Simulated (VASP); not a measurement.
OSZICAR of a VASP run on NiAl (CsCl type):

File OSZICAR:
```
       N       E                     dE             d eps       ncg     rms          rms(c)
DAV:   1     0.332340755880E+02    0.33234E+02   -0.48199E+03  4376   0.110E+03
DAV:   2    -0.113987023222E+02   -0.44633E+02   -0.42237E+02  4328   0.188E+02
DAV:   3    -0.124306663233E+02   -0.10320E+01   -0.10198E+01  5132   0.364E+01
DAV:   4    -0.124475917814E+02   -0.16925E-01   -0.16914E-01  5030   0.429E+00
DAV:   5    -0.124480904487E+02   -0.49867E-03   -0.49862E-03  5008   0.742E-01    0.122E+01
DAV:   6    -0.148110198090E+02   -0.23629E+01   -0.63040E+01  4824   0.139E+02    0.176E+01
DAV:   7    -0.109145128004E+02    0.38965E+01   -0.18741E+01  4768   0.819E+01    0.113E+00
DAV:   8    -0.109087357221E+02    0.57771E-02   -0.48227E-01  5284   0.878E+00    0.101E+00
DAV:   9    -0.108947633433E+02    0.13972E-01   -0.57728E-02  5040   0.395E+00    0.201E-01
DAV:  10    -0.108942913751E+02    0.47197E-03   -0.20412E-03  4918   0.732E-01    0.782E-02
DAV:  11    -0.108942907333E+02    0.64178E-06   -0.55868E-05  5046   0.717E-02    0.324E-02
DAV:  12    -0.108942883820E+02    0.23513E-05   -0.38056E-06  4034   0.358E-02    0.473E-03
DAV:  13    -0.108942877168E+02    0.66513E-06   -0.82240E-07  2264   0.119E-02
   1 F= -.10894288E+02 E0= -.10494659E+02  d E =-.799256E+00
```

Q: Which electronic solver shows in the log?

A: It is blocked Davidson (ALGO = Normal, or the opening steps of other solvers). The INCAR had ALGO = Normal.

Q: How was spin treated?

A: Without spin polarisation: there is no mag entry.

Q: Can the final energy be trusted as converged?

A: Only as far as the electronic loop goes: it met its threshold. The energy is not converged in smearing: Fermi-Dirac smearing of 0.5 eV leaves an entropy term of -0.80 eV, so F (-10.894 eV) and E0 (-10.495 eV) lie far apart. It stopped with EDIFF = 1E-6, NELM = 100 (PBE GGA, plane waves, VASP's PBE PAW potentials (set 64)).

The compound is NiAl in the CsCl type structure. The cell was not relaxed at this level: it is strained from cubic to orthorhombic (2.863, 2.967 and 2.964 Å), and atoms are displaced from their ideal sites. The run is one of a series of settings (ISMEAR = -1, SIGMA = 0.5 against the base run), some of them coarse on purpose. The run is not spin-polarised, so no magnetic state was tried. The electron count is odd and the run is not spin-polarised, which forces a metal.
